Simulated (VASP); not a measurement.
# Al15N17 (a cell with a defect) in VASP: single point with PBE

Aim: the single point of Al15N17 (a cell with a defect) with PBE.

All numbers are computed with VASP 6.6.1; they aren't measurements. Logs are shortened: lines on timing, memory, paths and dates and some standing lists are left out, and cuts for length are marked.

### 1 The cell of the first run

The cell holds a defect, 32 atoms: a = 7.566 Å, b = 7.566 Å, c = 7.566 Å, α = 109.47°, β = 109.47°, γ = 109.47°.

### 2 Single point, PBE

Input file INCAR:

```
PREC = Accurate ; ENCUT = 520
EDIFF = 1E-7 ; ISMEAR = 0
SIGMA = 0.01 ; LREAL = Auto
LASPH = True ; NELM = 60
ALGO = Normal ; ISIF = 2
LWAVE = False ; LCHARG = True
GGA = PE ; LELF = True
LVHAR = True ; NBANDS = 87
LUSENCCL = False
```

Input file KPOINTS:

```
regular mesh
0
Gamma
  2 2 2
```

Input file POSCAR:

```
Al15N17
1.0
   -4.3679871192      4.3679871192     -4.3679871192
    4.3679871192      4.3679871192      4.3679871192
    4.3679871192     -4.3679871192     -4.3679871192
N Al
17 15
Direct
    0.0000000000      0.0000000000      0.0000000000
    0.0000000000      0.7490816112      0.0000000000
    0.2509183888      0.2509183888      0.2509183888
    0.4983477349      0.7484147327      0.4983477349
    0.7499330022      0.2515852673      0.7499330022
    0.7490816112      0.0000000000      0.0000000000
    0.0000000000      0.5016522651      0.2500669978
    0.2500669978      0.0000000000      0.5016522651
    0.4983477349      0.4983477349      0.7484147327
    0.5016522651      0.2500669978      0.0000000000
    0.7499330022      0.7499330022      0.2515852673
    0.0000000000      0.2500669978      0.5016522651
    0.2515852673      0.7499330022      0.7499330022
    0.2500669978      0.5016522651      0.0000000000
    0.5016522651      0.0000000000      0.2500669978
    0.7484147327      0.4983477349      0.4983477349
    0.0000000000      0.0000000000      0.7490816112
    0.2469375605      0.4986164771      0.2469375605
    0.5000000000      0.0000000000      0.5000000000
    0.7483210834      0.5013835229      0.7483210834
    0.7530624395      0.2516789166      0.0000000000
    0.0000000000      0.7530624395      0.2516789166
    0.2469375605      0.2469375605      0.4986164771
    0.5013835229      0.7483210834      0.7483210834
    0.5000000000      0.5000000000      0.0000000000
    0.7530624395      0.0000000000      0.2516789166
    0.0000000000      0.5000000000      0.5000000000
    0.2516789166      0.0000000000      0.7530624395
    0.2516789166      0.7530624395      0.0000000000
    0.4986164771      0.2469375605      0.2469375605
    0.7483210834      0.7483210834      0.5013835229
    0.0000000000      0.2516789166      0.7530624395
```

Potentials or basis: VASP PAW PBE potentials, release 64 (N, Al).

On the command line:

```bash
> cat potpaw_PBE.64/N/POTCAR potpaw_PBE.64/Al/POTCAR > POTCAR
> mpirun -np 1 vasp_std > vasp.out
```

OUTCAR:

```text
PREC = Accurate
   ENCUT = 520
   EDIFF = 1E-7
   ISMEAR = 0
   LREAL = Auto
   LASPH = True
   NELM = 60
   ISIF = 2
   GGA = PE

 ion  position               nearest neighbor table
   1  0.000  0.000  0.000-
   2  0.000  0.749  0.000-  20 1.89  22 1.89  29 1.89
   3  0.251  0.251  0.251-  18 1.89  23 1.89  30 1.89
   4  0.498  0.748  0.498-  24 1.88  31 1.88  19 1.90  18 1.90
   5  0.750  0.252  0.750-  21 1.88  32 1.88  19 1.90  20 1.90
   6  0.749  0.000  0.000-  21 1.89  24 1.89  26 1.89
   7  0.000  0.502  0.250-  18 1.88  21 1.88  27 1.90  22 1.90
   8  0.250  0.000  0.502-  23 1.88  22 1.88  19 1.90  28 1.90
   9  0.498  0.498  0.748-  20 1.88  24 1.88  25 1.90  23 1.90
  10  0.502  0.250  0.000-  28 1.88  30 1.88  25 1.90  21 1.90
  11  0.750  0.750  0.252-  22 1.88  26 1.88  25 1.90  31 1.90
  12  0.000  0.250  0.502-  23 1.88  26 1.88  27 1.90  32 1.90
  13  0.252  0.750  0.750-  28 1.88  29 1.88  27 1.90  24 1.90
  14  0.250  0.502  0.000-  18 1.88  32 1.88  25 1.90  29 1.90
  15  0.502  0.000  0.250-  29 1.88  30 1.88  19 1.90  26 1.90
  16  0.748  0.498  0.498-  20 1.88  31 1.88  27 1.90  30 1.90
  17  0.000  0.000  0.749-  28 1.89  31 1.89  32 1.89
  18  0.247  0.499  0.247-   7 1.88  14 1.88   3 1.89   4 1.90  21 3.05  32 3.05  27 3.09  25 3.09
                            19 3.10  22 3.10  29 3.10  31 3.10  24 3.10  30 3.11  23 3.11
  19  0.500  0.000  0.500-   4 1.90   5 1.90   8 1.90  15 1.90  21 3.09  24 3.09  30 3.09  32 3.09
                            29 3.09  22 3.09  31 3.09  23 3.09  28 3.10  26 3.10  20 3.10  18 3.10
  20  0.748  0.501  0.748-   9 1.88  16 1.88   2 1.89   5 1.90  24 3.05  31 3.05  27 3.09  25 3.09
                            19 3.10  32 3.10  21 3.10  30 3.10  23 3.10  22 3.11  29 3.11
[... 7 lines left out ...]
                            27 3.10  28 3.10  29 3.10  23 3.10  18 3.10  26 3.11  21 3.11
  25  0.500  0.500  0.000-   9 1.90  10 1.90  11 1.90  14 1.90  18 3.09  20 3.09  22 3.09  24 3.09
                            26 3.09  30 3.09  28 3.09  32 3.09  29 3.10  21 3.10  31 3.10  23 3.10
  26  0.753  0.000  0.252-  11 1.88  12 1.88   6 1.89  15 1.90  23 3.05  22 3.05  27 3.09  25 3.09
                            19 3.10  30 3.10  31 3.10  32 3.10  29 3.10  21 3.11  24 3.11
  27  0.000  0.500  0.500-   7 1.90  12 1.90  13 1.90  16 1.90  18 3.09  20 3.09  28 3.09  29 3.09
                            21 3.09  26 3.09  23 3.09  31 3.09  22 3.10  32 3.10  24 3.10  30 3.10
  28  0.252  0.000  0.753-  10 1.88  13 1.88  17 1.89   8 1.90  29 3.05  30 3.05  25 3.09  27 3.09
                            19 3.10  24 3.10  23 3.10  22 3.10  21 3.10  32 3.11  31 3.11
  29  0.252  0.753  0.000-  13 1.88  15 1.88   2 1.89  14 1.90  30 3.05  28 3.05  19 3.09  27 3.09
                            25 3.10  18 3.10  24 3.10  26 3.10  32 3.10  22 3.11  20 3.11
  30  0.499  0.247  0.247-  10 1.88  15 1.88   3 1.89  16 1.90  29 3.05  28 3.05  19 3.09  25 3.09
                            27 3.10  26 3.10  21 3.10  31 3.10  20 3.10  18 3.11  23 3.11
  31  0.748  0.748  0.501-   4 1.88  16 1.88  17 1.89  11 1.90  20 3.05  24 3.05  19 3.09  27 3.09
                            25 3.10  22 3.10  26 3.10  30 3.10  18 3.10  32 3.11  28 3.11
  32  0.000  0.252  0.753-   5 1.88  14 1.88  17 1.89  12 1.90  18 3.05  21 3.05  25 3.09  19 3.09
                            27 3.10  20 3.10  23 3.10  26 3.10  29 3.10  31 3.11  28 3.11

  LATTYP: Found a body centered cubic cell.
 ALAT       =     8.7359742384

  Lattice vectors:

 A1 = (  -4.3679871192,   4.3679871192,  -4.3679871192)
 A2 = (   4.3679871192,   4.3679871192,   4.3679871192)
 A3 = (   4.3679871192,  -4.3679871192,  -4.3679871192)

Analysis of symmetry for initial positions (statically):
=====================================================================
 Subroutine PRICEL returns:
 Original cell was already a primitive cell.

 Routine SETGRP: Setting up the symmetry group for a
 body centered cubic supercell.

 Subroutine GETGRP returns: Found 24 space group operations
 (whereof 24 operations were pure point group operations)
 out of a pool of 48 trial point group operations.

The static configuration has the point symmetry T_d .

Analysis of symmetry for dynamics (positions and initial velocities):
=====================================================================
 Subroutine PRICEL returns:
 Original cell was already a primitive cell.

 Routine SETGRP: Setting up the symmetry group for a
 body centered cubic supercell.

 Subroutine GETGRP returns: Found 24 space group operations
 (whereof 24 operations were pure point group operations)
 out of a pool of 48 trial point group operations.

The dynamic configuration has the point symmetry T_d .

 Subroutine INISYM returns: Found 24 space group operations
 (whereof 24 operations are pure point group operations),
 and found     1 'primitive' translations

----------------------------------------------------------------------------------------

                                     Primitive cell

  volume of cell :     333.3527

  direct lattice vectors                    reciprocal lattice vectors
    -4.367987119  4.367987119 -4.367987119     0.000000000  0.114469202 -0.114469202
     4.367987119  4.367987119  4.367987119     0.114469202  0.114469202  0.000000000
     4.367987119 -4.367987119 -4.367987119     0.114469202  0.000000000 -0.114469202

  length of vectors
     7.565575617  7.565575617  7.565575617     0.161883898  0.161883898  0.161883898

  position of ions in fractional coordinates (direct lattice)
     0.000000000  0.000000000  0.000000000
     0.000000000  0.749081611  0.000000000
     0.250918389  0.250918389  0.250918389
     0.498347735  0.748414733  0.498347735
     0.749933002  0.251585267  0.749933002
     0.749081611  0.000000000  0.000000000
[... 24 lines left out ...]
     0.748321083  0.748321083  0.501383523
     0.000000000  0.251678917  0.753062439

  ion indices of the primitive-cell ions
   primitive index   ion index
                 1           1
                 2           2
                 3           3
                 4           4
                 5           5
                 6           6
[... 24 lines left out ...]
                31          31
                32          32

----------------------------------------------------------------------------------------

 KPOINTS: regular mesh

Automatic generation of k-mesh.
 Grid dimensions read from file:
 generate k-points for:    2    2    2

 Generating k-lattice:

  Cartesian coordinates                     Fractional coordinates (reciprocal lattice)
     0.000000000  0.057234601 -0.057234601     0.500000000  0.000000000  0.000000000
     0.057234601  0.057234601  0.000000000     0.000000000  0.500000000  0.000000000
     0.057234601  0.000000000 -0.057234601     0.000000000  0.000000000  0.500000000

  Length of vectors
     0.080941949  0.080941949  0.080941949

  Shift w.r.t. Gamma in fractional coordinates (k-lattice)
     0.000000000  0.000000000  0.000000000

 Subroutine IBZKPT returns following result:
 ===========================================

 Found      3 irreducible k-points:

 Following reciprocal coordinates:
            Coordinates               Weight
  0.000000  0.000000  0.000000      1.000000
  0.500000  0.000000  0.000000      6.000000
  0.500000  0.500000  0.500000      1.000000
   k-points           NKPTS =      3   k-points in BZ     NKDIM =      3   number of bands    NBANDS=     87
   number of dos      NEDOS =    301   number of ions     NIONS =     32
   total plane-waves  NPLWV = 175616
   dimension x,y,z NGX =    56 NGY =   56 NGZ =   56
   dimension x,y,z NGXF=   112 NGYF=  112 NGZF=  112
   ions per type =              17  15
   NGX,Y,Z   is equivalent  to a cutoff of  12.31, 12.31, 12.31 a.u.
   NGXF,Y,Z  is equivalent  to a cutoff of  24.61, 24.61, 24.61 a.u.
 SYSTEM =  unknown system
   PREC   = accura    normal or accurate (medium, high low for compatibility)
   ISTART =      0    job   : 0-new  1-cont  2-samecut
   ICHARG =      2    charge: 1-file 2-atom 10-const
   ISPIN  =      1    spin polarized calculation?
   LNONCOLLINEAR =      F non collinear calculations
   LSORBIT =      F    spin-orbit coupling
   LASPH  =      T    aspherical Exc in radial PAW
   ENCUT  =  520.0 eV  38.22 Ry    6.18 a.u.  14.07 14.07 14.07*2*pi/ulx,y,z
   NELM   =     60;   NELMIN=  2; NELMDL= -5     # of ELM steps
   EDIFF  = 0.1E-06   stopping-criterion for ELM
   LREAL  =      T    real-space projection
   EDIFFG = 0.1E-05   stopping-criterion for IOM
   NSW    =      0    number of steps for IOM
   IBRION =     -1    ionic relax: 0-MD 1-quasi-New 2-CG
   NFREE  =      0    steps in history (QN), initial steepest desc. (CG)
   ISIF   =      2    stress and relaxation
   ISYM   =      2    0-nonsym 1-usesym 2-fastsym
   POTIM  = 0.5000    time-step for ionic-motion
   TEBEG  =    0.0;   TEEND  =   0.0 temperature during run
   PSTRESS=    0.0 pullay stress
   NELECT =     130.0000    total number of electrons
   NUPDOWN=      -1.0000    fix difference up-down
   EMIN   =  10.00;   EMAX   =-10.00  energy-range for DOS
   EFERMI =   0.00;   METHOD = LEGACY
   ISMEAR =     0;   SIGMA  =   0.01  broadening in eV -4-tet -1-fermi 0-gaus
   EFERMI_NEDOS =   21; number of points for ismear=-14 and -15
   IALGO  =     38    algorithm
   IMIX   =      4    mixing-type and parameters
     AMIX     =   0.40;   BMIX     =  1.00
     AMIX_MAG =   1.60;   BMIX_MAG =  1.00
  volume/ion in A,a.u.               =      10.42        70.30
  Fermi-wavevector in a.u.,A,eV,Ry     =   1.196065  2.260234 19.464091  1.430570
  Thomas-Fermi vector in A             =   2.332014
   LORBIT       =      0    0 simple, 1 ext, 2 COOP (PROOUT), +10 PAW based schemes
   GGA     = PE    functional components
   LHFCALC =     F    Hartree Fock is set to
   AEXX    =    0.0000 exact exchange contribution
   IVDW    =     0    specifies the selected vdW correction
   LEPSILON=     F    determine dielectric tensor
   LRPA    =     F    only Hartree local field effects (RPA)
 non-spin polarized calculation
 Gauss-broadening in eV      SIGMA  =   0.01
  energy-cutoff  :      520.00
  volume of cell :      333.35
 maximum number of plane-waves:      8992
   NGX = 29   NGY = 29   NGZ = 29

 number of electron     129.9999974 magnetization

 Free energy of the ion-electron system (eV)
  ---------------------------------------------------
  ext. energy  EPLUGINS =         0.00000000
  ---------------------------------------------------
  free energy    TOTEN  =      -232.17134299 eV

  energy without entropy =     -232.17134299  energy(sigma->0) =     -232.17134299

 E-fermi :   7.1376     XC(G=0): -10.9009

 val. band max:        7.0407686127   @ k =   0.5000   0.0000   0.0000
 cond. band min:       8.6332941122   @ k =   0.0000   0.0000   0.0000
 fundamental gap:      1.5925254995
 Fermi energy:         7.1376315683

 k-point     1 :       0.0000    0.0000    0.0000
  band No.  band energies     occupation
      1      -9.8694      2.00000
      2      -8.6370      2.00000
      3      -7.4229      2.00000
      4      -7.4229      2.00000
      5      -7.4229      2.00000
      6      -7.4119      2.00000
[... 229 lines left out ...]
     76      11.8213      0.00000
     77      11.8718      0.00000
 [bands above 77 left out]

------------------------ aborting loop because EDIFF is reached ----------------------------------------

  FORCE on cell =-STRESS in cart. coord.  units (eV):
  Direction    XX          YY          ZZ          XY          YZ          ZX
  --------------------------------------------------------------------------------------
  -------------------------------------------------------------------------------------
  Total        7.1241997      7.1241997      7.1241997      0.0000000     -0.0000000     -0.0000000
  in kB       34.2406993     34.2406993     34.2406993      0.0000000     -0.0000000     -0.0000000
  external PRESSURE =      34.2406993 kB  Pullay stress =       0.0000000 kB

 VOLUME and BASIS-vectors are now :
 -----------------------------------------------------------------------------
  energy-cutoff  :      520.00
  volume of cell :      333.35
      direct lattice vectors                 reciprocal lattice vectors
    -4.367987119  4.367987119 -4.367987119     0.000000000  0.114469202 -0.114469202
     4.367987119  4.367987119  4.367987119     0.114469202  0.114469202  0.000000000
     4.367987119 -4.367987119 -4.367987119     0.114469202  0.000000000 -0.114469202

 POSITION                                       TOTAL-FORCE (eV/Angst)
 -----------------------------------------------------------------------------------
      0.00000      0.00000      0.00000         0.000000      0.000000      0.000000
      3.27198      3.27198      3.27198        -0.015515     -0.015515     -0.015515
      1.09601      1.09601     -1.09601         0.015515      0.015515     -0.015515
      3.26907      3.26907     -1.08449         0.002169      0.002169      0.003945
      1.09892      1.09892     -5.45247        -0.002169     -0.002169      0.003945
     -3.27198      3.27198     -3.27198         0.015515     -0.015515      0.015515
[... 24 lines left out ...]
      2.19004      4.34728     -2.19004         0.003212      0.004449     -0.003212
      4.38870     -2.19004     -2.19004        -0.004449     -0.003212     -0.003212
 -----------------------------------------------------------------------------------
    total drift:                               -0.000010     -0.000010      0.000010

  FREE ENERGIE OF THE ION-ELECTRON SYSTEM (eV)
  ---------------------------------------------------
  free  energy   TOTEN  =      -232.1713429904 eV

  energy  without entropy=     -232.1713429904  energy(sigma->0) =     -232.17134299
```

It took 57 s on 1 × NVIDIA H100 80GB with 1 thread of AMD EPYC 7R13 (Zen 3), shared host; peak memory 1.5 GiB.

What came out:

```
Free energy            : -232.1713 eV
Pressure               : 3.4 GPa
Largest force          : 0.027 eV/Å
Band gap on the k mesh : 1.59 eV
```

Forces in eV/Å, atoms in the order of the input:
```
N    0.000  0.000  0.000
N   -0.016 -0.016 -0.016
N    0.016  0.016 -0.016
N    0.002  0.002  0.004
N   -0.002 -0.002  0.004
N    0.016 -0.016  0.016
N    0.004 -0.002 -0.002
N   -0.002  0.002 -0.004
N    0.002 -0.004 -0.002
N    0.002  0.004  0.002
N   -0.002 -0.004  0.002
N    0.004  0.002  0.002
N   -0.004 -0.002  0.002
N   -0.002  0.004 -0.002
N    0.002 -0.002 -0.004
N   -0.004  0.002 -0.002
N   -0.016  0.016  0.016
Al  -0.003 -0.003 -0.004
Al   0.000  0.000  0.000
Al   0.003  0.003 -0.004
Al  -0.003 -0.004 -0.003
Al  -0.004  0.003  0.003
Al  -0.003  0.004  0.003
Al   0.004  0.003 -0.003
Al   0.000  0.000  0.000
Al  -0.003  0.003  0.004
Al   0.000  0.000  0.000
Al   0.003 -0.003  0.004
Al   0.003 -0.004  0.003
Al   0.004 -0.003  0.003
Al   0.003  0.004 -0.003
Al  -0.004 -0.003 -0.003
```

Caveat: the k points lie up to 0.51 Å⁻¹ apart.
